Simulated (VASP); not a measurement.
VASP runs on EuS (rock salt) share one base input (PBE GGA, plane waves, VASP's PBE PAW potentials (set 64)) and change the settings named in each case.

**INCAR**
```
! general
SYSTEM   =  EuS
PREC     =  Accurate
ENCUT    =  400
LREAL    =  .False.
LASPH    =  .True.

! electronic loop
EDIFF    =  1E-6
NELM     =  100
ALGO     =  Normal
LMAXMIX  =  6

! smearing
ISMEAR   =  0
SIGMA    =  0.05

! functional
GGA      =  PE

! ions
ISIF     =  2

! output
LWAVE    =  .False.
LCHARG   =  .False.
```

File POSCAR:
```
EuS
1
    0.0000000000     2.9006440000     3.0296430000
    2.8957010000     0.0000000000     3.0296430000
    2.8957010000     2.9006440000     0.0000000000
Eu S
1 1
Direct
  0.0000000000   0.0000000000   0.0000000000
  0.4855060000   0.5144940000   0.5144940000
```

KPOINTS:
```
Automatic mesh
0
Gamma
7 7 7
0 0 0
```

POTCAR, in this order: Eu_2 S (PBE.64 set). Program: vasp_std.

```tsv
change	−TS (eV)
base run	0.0000
ISMEAR = 1, SIGMA = 0.2	0.0009
SIGMA = 0.2	0.0000
ISMEAR = 1	0.0000
ISMEAR = 1, SIGMA = 0.1	0.0001
ISMEAR = 2, SIGMA = 0.1	0.0000
ISMEAR = -5, SIGMA removed	0.0000
ISMEAR = -4, SIGMA removed	0.0000
```
 The 4f electrons are frozen in the core of the lanthanide potential, so 4f levels, which can set the real gap, and their magnetism are missing.

The compound is EuS in the rock salt structure. The cell was not relaxed at this level, atoms are displaced from their ideal sites.
